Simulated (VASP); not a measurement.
Method: HSE06 screened hybrid, VASP's PBE PAW potentials (set 64) (plane waves; VASP).

A VASP calculation is set up with these files.

**INCAR**
```
# general
SYSTEM    =  Zr32O63
PREC      =  Normal
ENCUT     =  400
LREAL     =  Auto
LASPH     =  .True.
ISYM      =  0
NELECT    =  763.0

# electronic loop
EDIFF     =  1E-5
NELM      =  50
NELMIN    =  4
ALGO      =  Normal
LMAXMIX   =  4

# smearing
ISMEAR    =  0
SIGMA     =  0.05

# functional
GGA       =  PE
LHFCALC   =  .True.
AEXX      =  0.25
HFSCREEN  =  0.2
PRECFOCK  =  Fast

# spin
ISPIN     =  2
NUPDOWN   =  1

# ions
ISIF      =  0

# output
LWAVE     =  .False.
LCHARG    =  .False.
LORBIT    =  10
```

### KPOINTS
```
Automatic mesh
0
Gamma
1 1 1
0 0 0
```

File POSCAR:
```
Zr32O63
1
   10.3674804413     0.0000000000    -0.0163799211
    0.0000000000    10.5040182350     0.0000000000
   -1.7745291979     0.0000000000    10.5784995491
Zr O
32 63
Direct
  0.3625712126   0.4792500801   0.3938763681
  0.1380365486   0.0216388690   0.1046914903
  0.1394634590   0.2278257967   0.3545644986
  0.3609841516   0.2718360634   0.1451388385
  0.3617797861   0.4787530292   0.8940526806
  0.1384490739   0.0217247266   0.6049377091
  0.1382461926   0.2278201345   0.8544036159
  0.3622563418   0.2734563642   0.6430818755
  0.3616381785   0.9777744832   0.3953645742
  0.1378193946   0.5217115506   0.1043675125
  0.1383466485   0.7286319354   0.3543853367
  0.3615025621   0.7712258819   0.1456127502
  0.3615856379   0.9779613746   0.8953374550
  0.1395373155   0.5224638512   0.6050021617
  0.1381400389   0.7283858509   0.8548873318
  0.3612991648   0.7716666857   0.6454378062
  0.8628052507   0.4777891065   0.3951831810
  0.6378544429   0.0220928041   0.1049979564
  0.6376138217   0.2283664800   0.3558874555
  0.8616689253   0.2712066495   0.1458205800
  0.8615594107   0.4782049502   0.8955528052
  0.6382485861   0.0215380172   0.6044299684
  0.6385878348   0.2289567162   0.8536751165
  0.8620128268   0.2719680004   0.6451401964
  0.8616029024   0.9782697599   0.3954907795
  0.6382969719   0.5211706710   0.1048437372
  0.6382934745   0.7272774384   0.3553896024
  0.8612238129   0.7717049173   0.1455901727
  0.8611973340   0.9782880446   0.8957755790
  0.6397230352   0.5216000919   0.6048331923
  0.6383207469   0.7276618729   0.8548903390
  0.8617118217   0.7719614489   0.6456959293
  0.0341254461   0.0838510976   0.4223196726
  0.4657406595   0.4151729395   0.0768699354
  0.4647380139   0.3329247959   0.3299920963
  0.0341950903   0.1658301273   0.1731584365
  0.2753321253   0.1292063766   0.0120005008
  0.2334228836   0.3702855070   0.4902581822
  0.2223561627   0.3783464545   0.2371599958
  0.2758824208   0.1208400984   0.2621157961
  0.0338066523   0.0837776540   0.9225167111
  0.4670430456   0.3370327014   0.8221640493
  0.0339042807   0.1662272228   0.6722287645
  0.2757383703   0.1282918286   0.5120183420
  0.2244477410   0.3711851469   0.9870602366
  0.2244895602   0.3788065566   0.7370337351
  0.2749295899   0.1201809972   0.7624443094
  0.0353436715   0.5825169160   0.4220594557
  0.4659016065   0.9165951972   0.0781348522
  0.4651160491   0.8315064443   0.3291495764
  0.0332481910   0.6659945887   0.1722531440
  0.2757914477   0.6288632091   0.0113193992
  0.2241014292   0.8712791147   0.4884810335
  0.2244678278   0.8794537256   0.2384080848
  0.2745961455   0.6226312615   0.2608124104
  0.0341769510   0.5831660773   0.9219874285
  0.4659949242   0.9164448335   0.5787554266
  0.4661371756   0.8335833010   0.8274521900
  0.0343747884   0.6661988976   0.6721751965
  0.2752006097   0.6298780251   0.5115321040
  0.2243012696   0.8710093949   0.9885074319
  0.2242411483   0.8783199446   0.7384960079
  0.2753108392   0.6216736554   0.7617101844
  0.5345485564   0.0818018696   0.4211995642
  0.9651035903   0.4161692566   0.0776871435
  0.9668399769   0.3333848972   0.3281690840
  0.5340798277   0.1670414355   0.1727140546
  0.7754385341   0.1288486259   0.0118293533
  0.7249884922   0.3715941727   0.4889794277
  0.7246150482   0.3785167698   0.2388948859
  0.7751145914   0.1209333032   0.2621521130
  0.5336057611   0.0849434640   0.9208061977
  0.9672219686   0.4158566990   0.5773442284
  0.9648979476   0.3334075240   0.8273982618
  0.5358995344   0.1720447070   0.6670530346
  0.7755125676   0.1292085714   0.5118126142
  0.7236450369   0.3706537831   0.9881473827
  0.7232696457   0.3788899876   0.7373742604
  0.7748709586   0.1207753348   0.7618876879
  0.5346572325   0.5802129522   0.4257215472
  0.9655046882   0.9163166402   0.0779252798
  0.9653662940   0.8334790254   0.3277352762
  0.5336618949   0.6647708862   0.1739563969
  0.7755663694   0.6286877721   0.0119093144
  0.7238534762   0.8711733514   0.4887729849
  0.7233655371   0.8786534202   0.2388013111
  0.7753830993   0.6205765572   0.2620673796
  0.5342542994   0.5838477826   0.9233864191
  0.9655151752   0.9164736211   0.5778629929
  0.9655249907   0.8337909739   0.8277539089
  0.5319371462   0.6614938576   0.6734689907
  0.7752475331   0.6294293858   0.5113553708
  0.7240413827   0.8709263732   0.9885639594
  0.7237272224   0.8785960129   0.7384810779
  0.7763995989   0.6217052497   0.7624822112
```

POTCAR, in this order: Zr_sv O (PBE.64 set). Program: vasp_gam. Read from the step before: WAVECAR. The INCAR's line for the spin-polarised start is left out here.

Output

### OSZICAR
```
       N       E                     dE             d eps       ncg     rms          rms(c)
DAV:   1    -0.109321681830E+04   -0.10932E+04   -0.28846E+01  1968   0.969E+00    0.146E+01
DAV:   2    -0.109293346345E+04    0.28335E+00   -0.17426E+00  1952   0.280E+00    0.967E+00
DAV:   3    -0.109270480686E+04    0.22866E+00   -0.80535E-01  2128   0.158E+00    0.478E+00
DAV:   4    -0.109269381360E+04    0.10993E-01   -0.12091E-01  2320   0.515E-01    0.242E+00
DAV:   5    -0.109268149864E+04    0.12315E-01   -0.29989E-02  2064   0.263E-01    0.121E+00
DAV:   6    -0.109267974927E+04    0.17494E-02   -0.58106E-03  2128   0.115E-01    0.639E-01
DAV:   7    -0.109267910377E+04    0.64550E-03   -0.90338E-04  2456   0.532E-02    0.355E-01
DAV:   8    -0.109267897196E+04    0.13182E-03   -0.33113E-04  2120   0.316E-02    0.194E-01
DAV:   9    -0.109267895529E+04    0.16662E-04   -0.66392E-05  1872   0.154E-02    0.108E-01
DAV:  10    -0.109267896063E+04   -0.53414E-05   -0.24753E-05  1264   0.107E-02
   1 F= -.10926790E+04 E0= -.10926790E+04  d E =-.113870E-08  mag=     1.0000
```

OUTCAR:
```
------------------------ aborting loop because EDIFF is reached ----------------------------------------
  volume of cell :     1151.70
      direct lattice vectors                 reciprocal lattice vectors
    10.367480441  0.000000000 -0.016379921     0.096481021  0.000000000  0.016184563
     0.000000000 10.504018235  0.000000000     0.000000000  0.095201663  0.000000000
    -1.774529198  0.000000000 10.578499549     0.000149393  0.000000000  0.094556425
 POSITION                                       TOTAL-FORCE (eV/Angst)
 -----------------------------------------------------------------------------------
      3.06000      5.03405      4.16068         0.144319     -0.056238      0.097969
      1.24531      0.22730      1.10522        -0.154388     -0.004255     -0.113668
      0.81670      2.39309      3.74848        -0.149518     -0.000355     -0.131007
      3.48494      2.85537      1.52944         0.174506      0.007071      0.110669
      2.16422      5.02883      9.45181         0.165077     -0.015730      0.149193
      0.36189      0.22820      6.39707        -0.145696      0.022261     -0.128292
     -0.08290      2.39303      9.03604        -0.154523      0.017628     -0.093809
      2.61452      2.87239      6.79691         0.094245     -0.031158      0.083310
      3.04769     10.27056      4.17644         0.157792      0.021124      0.108387
      1.24364      5.48007      1.10179        -0.155941     -0.013595     -0.117034
      0.80544      7.65356      3.74660        -0.158384     -0.014479     -0.129463
      3.48948      8.10097      1.53444         0.140522     -0.023256      0.114327
      2.15993     10.27252      9.46540         0.168686      0.036657      0.120457
      0.37306      5.48797      6.39773        -0.158729     -0.004139     -0.103744
     -0.08486      7.65098      9.04116        -0.170484     -0.015208     -0.082425
      2.60041      8.10560      6.82185         0.187225     -0.040201      0.112945
      8.24385      5.01871      4.16631         0.149786      0.003931      0.092085
      6.42662      0.23206      1.10027        -0.142566      0.013038     -0.108668
      5.97892      2.39877      3.75431        -0.166810      0.007456     -0.151836
      8.67457      2.84876      1.52845         0.141836      0.007219      0.087690
      7.34302      5.02307      9.45949         0.154314      0.016226      0.146352
      5.54445      0.22624      6.38351        -0.165738      0.029607     -0.118741
      5.10568      2.40497      9.02014        -0.167513      0.030433     -0.114203
      7.79208      2.85676      6.81050         0.149179     -0.007671      0.125073
      8.23084     10.27576      4.16959         0.147308      0.010370      0.093317
      6.43148      5.47439      1.09863        -0.157484     -0.012485     -0.128544
      5.98685      7.63934      3.74903        -0.153688      0.003421     -0.120641
      8.67037      8.10600      1.52602         0.147913     -0.019698      0.103415
      7.33887     10.27596      9.46186         0.158243      0.007035      0.129820
      5.55902      5.47890      6.38775        -0.163755      0.055964     -0.125084
      5.10075      7.64337      9.03300        -0.159340     -0.021772     -0.090044
      7.78797      8.10870      6.81638         0.155778     -0.013428      0.124628
     -0.39562      0.88077      4.46695         0.051278     -0.022157      0.098302
      4.69215      4.36098      0.80554        -0.042734      0.023354     -0.088207
      4.23258      3.49705      3.48321        -0.009400     -0.029068     -0.147071
      0.04724      1.74188      1.83120         0.050731      0.009461      0.079053
      2.83321      1.35719      0.12244        -0.125126      0.013128     -0.013886
      1.55003      3.88949      5.18237         0.036997     -0.042541     -0.011783
      1.88443      3.97416      2.50515         0.125273     -0.002025     -0.004030
      2.39507      1.26931      2.76827        -0.138693     -0.030603     -0.001464
     -1.28654      0.88000      9.75829         0.041551     -0.024156      0.081823
      3.38311      3.54020      8.68961        -0.051396     -0.018358     -0.064415
     -0.84139      1.74605      7.11062         0.036557      0.012127      0.095552
      1.95012      1.34758      5.41187        -0.142356      0.013303     -0.025309
      0.57539      3.89894     10.43794         0.120332     -0.039638     -0.012136
      1.01950      3.97899      7.79303         0.134645      0.052042     -0.009169
      1.49735      1.26238      8.06101        -0.136030     -0.064899      0.019622
     -0.38253      6.11877      4.46418         0.035700      0.002388      0.093870
      4.69157      9.62793      0.81892        -0.052468      0.009827     -0.093485
      4.23800      8.73416      3.47429        -0.030367     -0.007604     -0.093007
      0.03903      6.99562      1.82164         0.053654      0.026152      0.088335
      2.83918      6.60559      0.11522        -0.124851      0.040043     -0.010572
      1.45654      9.15193      5.16373         0.127820     -0.021836      0.018830
      1.90410      9.23780      2.51832         0.117733      0.011135      0.013614
      2.38405      6.54013      2.75451        -0.141992      0.019524     -0.016970
     -1.28176      6.12559      9.75268         0.036819      0.000421      0.087152
      3.80417      9.62635      6.11473        -0.042702      0.011876     -0.078098
      3.36433      8.75597      8.74557        -0.064048     -0.011943     -0.090741
     -0.83641      6.99777      7.11004         0.037518      0.015821      0.076772
      1.94541      6.61625      5.40673        -0.163313      0.055334      0.004004
      0.57130      9.14910     10.45325         0.133658     -0.026217     -0.009097
      1.01433      9.22589      7.80851         0.138480      0.021985     -0.012632
      1.50260      6.53007      8.05324        -0.122636     -0.019061     -0.020154
      4.79449      0.85925      4.44690         0.045718     -0.015812      0.099633
      9.86783      4.37145      0.80601        -0.037537      0.012732     -0.089544
      9.44135      3.50188      3.45570        -0.042656     -0.004876     -0.074910
      5.23058      1.75461      1.81831         0.043252     -0.002713      0.086005
      8.01835      1.35343      0.11244        -0.119581      0.012327     -0.002880
      6.64860      3.90323      5.16079         0.150308     -0.024342      0.007461
      7.08851      3.97595      2.51528         0.119486      0.018528      0.026806
      7.57079      1.27029      2.76048        -0.123222     -0.035781      0.014261
      3.89815      0.89225      9.73201         0.022440     -0.042068      0.086233
      9.00314      4.36817      6.09159        -0.050280      0.015201     -0.088326
      8.53532      3.50212      8.73683        -0.026693     -0.019975     -0.107261
      4.37222      1.80716      7.04764         0.051396     -0.097394      0.129245
      7.13188      1.35721      5.40151        -0.134563      0.014462      0.009233
      5.74888      3.89335     10.44126         0.146840     -0.029014     -0.024292
      6.18999      3.97987      7.78847         0.176405      0.015195      0.012120
      6.68147      1.26863      8.04694        -0.119316     -0.022082     -0.020178
      4.78759      6.09457      4.49474         0.088574      0.054864      0.071947
      9.87157      9.62501      0.80852        -0.042757      0.021017     -0.086379
      9.42684      8.75488      3.45113        -0.032135     -0.011428     -0.074598
      5.22404      6.98277      1.83146         0.035956      0.039040      0.095614
      8.01954      6.60375      0.11328        -0.129172      0.027791     -0.002148
      6.63719      9.15082      5.15863         0.125395     -0.021915      0.023077
      7.07572      9.22939      2.51431         0.128306      0.011240      0.019588
      7.57372      6.51855      2.75958        -0.139544     -0.023253      0.023738
      3.90029      6.13275      9.75929         0.024490      0.004068      0.088074
      8.98452      9.62666      6.09711        -0.026196      0.013470     -0.079923
      8.54119      8.75816      8.74058        -0.038282     -0.014823     -0.093998
      4.31976      6.94834      7.11558         0.063940      0.105578      0.088530
      7.12995      6.61154      5.39667        -0.119262      0.032469     -0.005271
      5.75225      9.14823     10.44566         0.134956     -0.028498     -0.008100
      6.19277      9.22879      7.80017         0.142343      0.039964     -0.019952
      6.69626      6.53040      8.05320        -0.121415     -0.017559     -0.000942
 -----------------------------------------------------------------------------------
    total drift:                                0.006717      0.030536     -0.015244
  FREE ENERGIE OF THE ION-ELECTRON SYSTEM (eV)
  ---------------------------------------------------
  free  energy   TOTEN  =     -1092.6789606346 eV

  energy  without entropy=    -1092.6789606334  energy(sigma->0) =    -1092.67896063
...
```
(Selected blocks of OUTCAR.)

The cell is charged, with a uniform compensating background. The supercell is sampled at Γ alone, which is coarse: total energies, pressure and levels can be off, energies of defects by several tenths of an eV. The run has a spin-polarised start.

The cell is a supercell of monoclinic ZrO2 (P2_1/c, baddeleyite) with one oxygen vacancy, charge -1. The unpaired electron is spread over nearly all Zr atoms, like a conduction-band electron, and isn't trapped at the vacancy, so the energy isn't that of a localised -1 state. The cell's shape comes from a PBE relaxation.
